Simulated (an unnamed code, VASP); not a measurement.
RuW9: VASP beside the unnamed code

```
W Ru
1.0
     1.83812    2.59949    0.00000
    -3.67624    2.59949    0.00000
     0.00000    0.00000   21.00486
W Ru
9 1
Direct
  0.00000 0.00000 0.28964
  0.50000 0.50000 0.29029
  0.50000 0.00000 0.39296
  0.00000 0.50000 0.39316
  0.00000 0.00000 0.50051
  0.50000 0.50000 0.50034
  0.50000 0.00000 0.60681
  0.00000 0.50000 0.60920
  0.50000 0.50000 0.71119
  0.00000 0.00000 0.70593
```

Alike in both runs: functional PBE; k mesh 12 × 8 × 1; occupations methfessel-paxton of order 1, width 0.1 eV; no spin polarisation.

The unnamed code relaxed the structure, and its values are those at the end. VASP's run is a single point on that final structure, the one shown.

|  | VASP | unnamed code |
| --- | --- | --- |
| version | VASP 6.6.1 | unnamed code |
| potentials or method | VASP PAW PBE potentials, release 64 (W_sv, Ru_pv) | scalar-relativistic, plane waves, PAW |
| plane-wave cutoff (eV) | 520 | 420 |
| valence electrons in the cell | 140 | 142 |

```csv
,VASP,unnamed code,unnamed code less VASP
gap on the k mesh at the Fermi level (eV),none,none,-
rms of the force components (eV/Å),0.012,0.000,-0.0116
```

A gap of «none» marks a metal or a gap that the smearing closes. The two sets of potentials don't hold the same shells in valence. The unnamed code warned: «vacuum_density_over_bound».

Spin-orbit coupling is left out, which matters for the levels of W.

Run times:

|  | VASP | unnamed code |
| --- | --- | --- |
| wall time | not given | 170 s |
| run on | 1 core | 4 threads |
| processor | AMD EPYC 9R45 (Zen 5) | Intel Xeon Platinum 8488C (Sapphire Rapids) |
| launch command | `mpirun -np 1 vasp_std > vasp.out` | `dft run input.yaml --threads 4 --pin off --max-ram 10240MiB --backend cpu --events-out ev --progress --plain --runs-dir out` |

Each time is that of a single run on a host shared with other jobs, which can slow it. The unnamed code's time covers its whole relaxation, of 10 steps. The unnamed code was a development build.
